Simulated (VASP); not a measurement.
# TiRh3 (Pm-3m) in VASP: further runs

Runs on TiRh3. Level: PBEsol. Tasks: single point.

Everything below comes from runs of VASP 6.6.1. Logs are shortened: lines on timing, memory, paths and dates and some standing lists are left out, and cuts for length are marked.

## Step 1: The cell of the first run

The structure is cubic, space group Pm-3m (No. 221). Conventional cell: a = 3.788 Å, b = 3.788 Å, c = 3.788 Å, α = 90.00°, β = 90.00°, γ = 90.00°. Ti (site symmetry m-3m) has 12 Rh at 2.68 Å within 3.5 Å. Within 3.5 Å of Rh (site symmetry 4/mmm) lie 4 Ti at 2.68 Å and 8 Rh at 2.68 Å.

## Step 2: Single point, PBEsol

Contents of INCAR:

```
SYSTEM = TiRh3
ALGO = Normal
EDIFF = 1E-7
ENCUT = 520
GGA = PS
ISIF = 2
ISMEAR = -1
LASPH = .True.
LCHARG = .False.
LREAL = .False.
LWAVE = .False.
NBANDS = 36
NELM = 100
PREC = Accurate
SIGMA = 0.1
```

Contents of KPOINTS:

```
k-points
0
Gamma
  11 11 11
  0 0 0
```

Contents of POSCAR:

```
TiRh3
1.0
    3.7878175280      0.0000000000      0.0000000000
    0.0000000000      3.7878175280      0.0000000000
    0.0000000000      0.0000000000      3.7878175280
Ti Rh
1 3
Direct
    0.0000000000      0.0000000000      0.0000000000
    0.0000000000      0.5000000000      0.5000000000
    0.5000000000      0.0000000000      0.5000000000
    0.5000000000      0.5000000000      0.0000000000
```

Potentials or basis: VASP PAW PBE potentials, release 64 (Ti_sv, Rh_pv).

Command:

```sh
cat potpaw_PBE.64/Ti_sv/POTCAR potpaw_PBE.64/Rh_pv/POTCAR > POTCAR
mpirun -np 1 vasp_std > vasp.out
```

OUTCAR:

```text
SYSTEM = TiRh3
   EDIFF = 1E-7
   ENCUT = 520
   GGA = PS
   ISIF = 2
   ISMEAR = -1
   LASPH = .True.
   LREAL = .False.
   NELM = 100
   PREC = Accurate

 ion  position               nearest neighbor table
   1  0.000  0.000  0.000-   2 2.68   3 2.68   4 2.68   2 2.68   3 2.68   2 2.68   4 2.68   2 2.68
                             3 2.68   4 2.68   3 2.68   4 2.68
   2  0.000  0.500  0.500-   1 2.68   3 2.68   4 2.68   1 2.68   4 2.68   1 2.68   3 2.68   1 2.68
                             3 2.68   4 2.68   4 2.68   3 2.68
   3  0.500  0.000  0.500-   1 2.68   2 2.68   4 2.68   1 2.68   4 2.68   2 2.68   4 2.68   4 2.68
                             1 2.68   2 2.68   1 2.68   2 2.68
   4  0.500  0.500  0.000-   1 2.68   2 2.68   3 2.68   2 2.68   3 2.68   1 2.68   3 2.68   3 2.68
                             1 2.68   2 2.68   2 2.68   1 2.68

  LATTYP: Found a simple cubic cell.
 ALAT       =     3.7878175280

  Lattice vectors:

 A1 = (   3.7878175280,   0.0000000000,   0.0000000000)
 A2 = (   0.0000000000,   3.7878175280,   0.0000000000)
 A3 = (   0.0000000000,   0.0000000000,   3.7878175280)

Analysis of symmetry for initial positions (statically):
=====================================================================
 Subroutine PRICEL returns:
 Original cell was already a primitive cell.

 Routine SETGRP: Setting up the symmetry group for a
 simple cubic supercell.

 Subroutine GETGRP returns: Found 48 space group operations
 (whereof 48 operations were pure point group operations)
 out of a pool of 48 trial point group operations.

The static configuration has the point symmetry O_h .

Analysis of symmetry for dynamics (positions and initial velocities):
=====================================================================
 Subroutine PRICEL returns:
 Original cell was already a primitive cell.

 Routine SETGRP: Setting up the symmetry group for a
 simple cubic supercell.

 Subroutine GETGRP returns: Found 48 space group operations
 (whereof 48 operations were pure point group operations)
 out of a pool of 48 trial point group operations.

The dynamic configuration has the point symmetry O_h .

 Subroutine INISYM returns: Found 48 space group operations
 (whereof 48 operations are pure point group operations),
 and found     1 'primitive' translations

----------------------------------------------------------------------------------------

                                     Primitive cell

  volume of cell :      54.3459

  direct lattice vectors                    reciprocal lattice vectors
     3.787817528  0.000000000  0.000000000     0.264004270  0.000000000  0.000000000
     0.000000000  3.787817528  0.000000000     0.000000000  0.264004270  0.000000000
     0.000000000  0.000000000  3.787817528     0.000000000  0.000000000  0.264004270

  length of vectors
     3.787817528  3.787817528  3.787817528     0.264004270  0.264004270  0.264004270

  position of ions in fractional coordinates (direct lattice)
     0.000000000  0.000000000  0.000000000
     0.000000000  0.500000000  0.500000000
     0.500000000  0.000000000  0.500000000
     0.500000000  0.500000000  0.000000000

  ion indices of the primitive-cell ions
   primitive index   ion index
                 1           1
                 2           2
                 3           3
                 4           4

----------------------------------------------------------------------------------------

 KPOINTS: k-points

Automatic generation of k-mesh.
 Grid dimensions read from file:
 generate k-points for:   11   11   11

 Generating k-lattice:

  Cartesian coordinates                     Fractional coordinates (reciprocal lattice)
     0.024000388  0.000000000  0.000000000     0.090909091  0.000000000  0.000000000
     0.000000000  0.024000388  0.000000000     0.000000000  0.090909091  0.000000000
     0.000000000  0.000000000  0.024000388     0.000000000  0.000000000  0.090909091

  Length of vectors
     0.024000388  0.024000388  0.024000388

  Shift w.r.t. Gamma in fractional coordinates (k-lattice)
     0.000000000  0.000000000  0.000000000

 Subroutine IBZKPT returns following result:
 ===========================================

 Found     56 irreducible k-points:

 Following reciprocal coordinates:
            Coordinates               Weight
  0.000000  0.000000  0.000000      1.000000
  0.090909  0.000000  0.000000      6.000000
  0.181818  0.000000  0.000000      6.000000
  0.272727  0.000000  0.000000      6.000000
  0.363636  0.000000  0.000000      6.000000
  0.454545  0.000000  0.000000      6.000000
[... 16 lines left out ...]
  0.181818  0.090909  0.090909     24.000000
  0.272727  0.090909  0.090909     24.000000
 [... further k-points ...]
   k-points           NKPTS =     56   k-points in BZ     NKDIM =     56   number of bands    NBANDS=     36
   number of dos      NEDOS =    301   number of ions     NIONS =      4
   total plane-waves  NPLWV =  21952
   dimension x,y,z NGX =    28 NGY =   28 NGZ =   28
   dimension x,y,z NGXF=    56 NGYF=   56 NGZF=   56
   ions per type =               1   3
   NGX,Y,Z   is equivalent  to a cutoff of  12.29, 12.29, 12.29 a.u.
   NGXF,Y,Z  is equivalent  to a cutoff of  24.58, 24.58, 24.58 a.u.
 SYSTEM =  TiRh3
   PREC   = accura    normal or accurate (medium, high low for compatibility)
   ISTART =      0    job   : 0-new  1-cont  2-samecut
   ICHARG =      2    charge: 1-file 2-atom 10-const
   ISPIN  =      1    spin polarized calculation?
   LNONCOLLINEAR =      F non collinear calculations
   LSORBIT =      F    spin-orbit coupling
   LASPH  =      T    aspherical Exc in radial PAW
   ENCUT  =  520.0 eV  38.22 Ry    6.18 a.u.   7.04  7.04  7.04*2*pi/ulx,y,z
   NELM   =    100;   NELMIN=  2; NELMDL= -5     # of ELM steps
   EDIFF  = 0.1E-06   stopping-criterion for ELM
   LREAL  =      F    real-space projection
   EDIFFG = 0.1E-05   stopping-criterion for IOM
   NSW    =      0    number of steps for IOM
   IBRION =     -1    ionic relax: 0-MD 1-quasi-New 2-CG
   NFREE  =      0    steps in history (QN), initial steepest desc. (CG)
   ISIF   =      2    stress and relaxation
   ISYM   =      2    0-nonsym 1-usesym 2-fastsym
   POTIM  = 0.5000    time-step for ionic-motion
   TEBEG  =    0.0;   TEEND  =   0.0 temperature during run
   PSTRESS=    0.0 pullay stress
   NELECT =      57.0000    total number of electrons
   NUPDOWN=      -1.0000    fix difference up-down
   EMIN   =  10.00;   EMAX   =-10.00  energy-range for DOS
   EFERMI =   0.00;   METHOD = LEGACY
   ISMEAR =    -1;   SIGMA  =   0.10  broadening in eV -4-tet -1-fermi 0-gaus
   EFERMI_NEDOS =   21; number of points for ismear=-14 and -15
   IALGO  =     38    algorithm
   IMIX   =      4    mixing-type and parameters
     AMIX     =   0.40;   BMIX     =  1.00
     AMIX_MAG =   1.60;   BMIX_MAG =  1.00
  volume/ion in A,a.u.               =      13.59        91.69
  Fermi-wavevector in a.u.,A,eV,Ry     =   1.663326  3.143231 37.642609  2.766654
  Thomas-Fermi vector in A             =   2.750063
   LORBIT       =      0    0 simple, 1 ext, 2 COOP (PROOUT), +10 PAW based schemes
   GGA     = PS    functional components
   LHFCALC =     F    Hartree Fock is set to
   AEXX    =    0.0000 exact exchange contribution
   IVDW    =     0    specifies the selected vdW correction
   LEPSILON=     F    determine dielectric tensor
   LRPA    =     F    only Hartree local field effects (RPA)
 non-spin polarized calculation
  energy-cutoff  :      520.00
  volume of cell :       54.35
 maximum number of plane-waves:      1482
   NGX = 15   NGY = 15   NGZ = 15

 number of electron      57.0000045 magnetization

 Free energy of the ion-electron system (eV)
  ---------------------------------------------------
  ext. energy  EPLUGINS =         0.00000000
  ---------------------------------------------------
  free energy    TOTEN  =       -35.36167146 eV

  energy without entropy =      -35.24909168  energy(sigma->0) =      -35.30538157

 E-fermi :  11.5396     XC(G=0): -13.9375

 val. band max:       11.5381900961   @ k =   0.4545   0.4545   0.1818
 cond. band min:      11.5791790336   @ k =   0.3636   0.2727   0.0909
 fundamental gap:      0.0409889375
 Fermi energy:        11.5395676351

 k-point     1 :       0.0000    0.0000    0.0000
  band No.  band energies     occupation
      1     -45.1347      2.00000
      2     -35.0422      2.00000
      3     -35.0422      2.00000
      4     -35.0422      2.00000
      5     -34.7246      2.00000
      6     -34.7246      2.00000
[... 28 lines left out ...]
     35      15.1808      0.00000
     36      15.1808      0.00000

 k-point     2 :       0.0909    0.0000    0.0000
  band No.  band energies     occupation
      1     -45.1348      2.00000
      2     -35.0360      2.00000
      3     -35.0360      2.00000
      4     -35.0321      2.00000
      5     -34.7264      2.00000
      6     -34.7264      2.00000
[... 28 lines left out ...]
     35      14.9696      0.00000
     36      16.0684      0.00000

 k-point     3 :       0.1818    0.0000    0.0000
  band No.  band energies     occupation
      1     -45.1351      2.00000
      2     -35.0186      2.00000
      3     -35.0186      2.00000
      4     -35.0028      2.00000
      5     -34.7322      2.00000
      6     -34.7322      2.00000
[... 28 lines left out ...]
     35      14.9602      0.00000
     36      17.2566      0.00000
[... 742 lines left out ...]
 k-point    23 :       0.1818    0.0909    0.0909
  band No.  band energies     occupation
      1     -45.1352      2.00000
      2     -35.0390      2.00000
      3     -34.9923      2.00000
      4     -34.9719      2.00000
      5     -34.7543      2.00000
      6     -34.7420      2.00000
[... 28 lines left out ...]
     35      15.3531      0.00000
     36      17.1352      0.00000

 k-point    24 :       0.2727    0.0909    0.0909
  band No.  band energies     occupation
      1     -45.1355      2.00000
      2     -35.0201      2.00000
      3     -34.9674      2.00000
      4     -34.9270      2.00000
      5     -34.7748      2.00000
      6     -34.7507      2.00000
[... 28 lines left out ...]
     35      14.7197      0.00000
     36      18.2656      0.00000

 [... further k-points ...]

------------------------ aborting loop because EDIFF is reached ----------------------------------------

  FORCE on cell =-STRESS in cart. coord.  units (eV):
  Direction    XX          YY          ZZ          XY          YZ          ZX
  --------------------------------------------------------------------------------------
  -------------------------------------------------------------------------------------
  Total        0.9115493      0.9115493      0.9115493     -0.0000000     -0.0000000      0.0000000
  in kB       26.8734611     26.8734611     26.8734611     -0.0000000     -0.0000000      0.0000000
  external PRESSURE =      26.8734611 kB  Pullay stress =       0.0000000 kB

 VOLUME and BASIS-vectors are now :
 -----------------------------------------------------------------------------
  energy-cutoff  :      520.00
  volume of cell :       54.35
      direct lattice vectors                 reciprocal lattice vectors
     3.787817528  0.000000000  0.000000000     0.264004270  0.000000000  0.000000000
     0.000000000  3.787817528  0.000000000     0.000000000  0.264004270  0.000000000
     0.000000000  0.000000000  3.787817528     0.000000000  0.000000000  0.264004270

 POSITION                                       TOTAL-FORCE (eV/Angst)
 -----------------------------------------------------------------------------------
      0.00000      0.00000      0.00000         0.000000      0.000000      0.000000
      0.00000      1.89391      1.89391         0.000000      0.000000      0.000000
      1.89391      0.00000      1.89391         0.000000      0.000000      0.000000
      1.89391      1.89391      0.00000         0.000000      0.000000      0.000000
 -----------------------------------------------------------------------------------
    total drift:                                0.000000      0.000000      0.000000

  FREE ENERGIE OF THE ION-ELECTRON SYSTEM (eV)
  ---------------------------------------------------
  free  energy   TOTEN  =       -35.3616714640 eV

  energy  without entropy=      -35.2490916812  energy(sigma->0) =      -35.30538157
```

It took 92 s on 1 thread of Intel Xeon Platinum 8375C at 2.90GHz (Ice Lake), shared host; peak memory 0.22 GiB.

Results:

```yaml
Free_energy: -35.3617 eV
Pressure: 2.7 GPa
Band_gap_on_the_k_mesh: zero (an odd number of electrons rules out a gap without spin polarisation)
```

Caveat: the PAW data sets were made with another functional, which shifts forces and pressure a little.

## Step 3: Single point, PBEsol

This run uses another cell than the first one, of 13.72 Å³/atom.

Contents of INCAR:

```
ALGO     = Normal         # electronic algorithm
EDIFF    = 1E-6           # SCF threshold, eV
ENCUT    = 520            # plane-wave cutoff, eV
GGA      = PS             # functional
ISIF     = 2              # what is computed and relaxed
ISMEAR   = -1             # smearing method
LASPH    = T              # aspherical terms in the spheres
LCHARG   = F              # write CHGCAR
LREAL    = F              # projectors in reciprocal space
LWAVE    = F              # write WAVECAR
NBANDS   = 36             # bands
NELM     = 100            # most SCF steps
PREC     = Accurate       # precision mode
SIGMA    = 0.1            # smearing width, eV
```

Contents of KPOINTS:

```
k-points
0
Gamma
  11 11 11
```

Contents of POSCAR:

```
TiRh3
1.0
    3.8005284204      0.0000000000      0.0000000000
    0.0000000000      3.8005284204      0.0000000000
    0.0000000000      0.0000000000      3.8005284204
Ti Rh
1 3
Direct
    0.0000000000      0.0000000000      0.0000000000
    0.0000000000      0.5000000000      0.5000000000
    0.5000000000      0.0000000000      0.5000000000
    0.5000000000      0.5000000000      0.0000000000
```

Potentials or basis: VASP PAW PBE potentials, release 64 (Ti_sv, Rh_pv).

Command:

```sh
cat potpaw_PBE.64/Ti_sv/POTCAR potpaw_PBE.64/Rh_pv/POTCAR > POTCAR
mpirun -np 1 vasp_std > vasp.out
```

It took 78 s on 1 thread of Intel Xeon Platinum 8375C at 2.90GHz (Ice Lake), shared host; peak memory 0.21 GiB.

Results (log left out):

| Quantity | Value |
| --- | --- |
| Free energy | -35.3667 eV |
| Pressure | 0.0 GPa |
| Band gap on the k mesh | zero (an odd number of electrons rules out a gap without spin polarisation) |

Levels at points of the mesh, in eV from the Fermi level:
| k point | band 26 | band 27 | band 28 | band 29 | band 30 | band 31 | band 32 | band 33 |
| --- | --- | --- | --- | --- | --- | --- | --- | --- |
| (0.00, 0.00, 0.00) | 0.84 | 1.33 | 1.33 | 1.33 | 2.72 | 2.72 | 3.39 | 3.39 |

Caveat: the PAW data sets were made with another functional, which shifts forces and pressure a little.

(Continued in part 2 of 2.)

The gap in the log of VASP goes by the Fermi energy; the results here count the filled bands.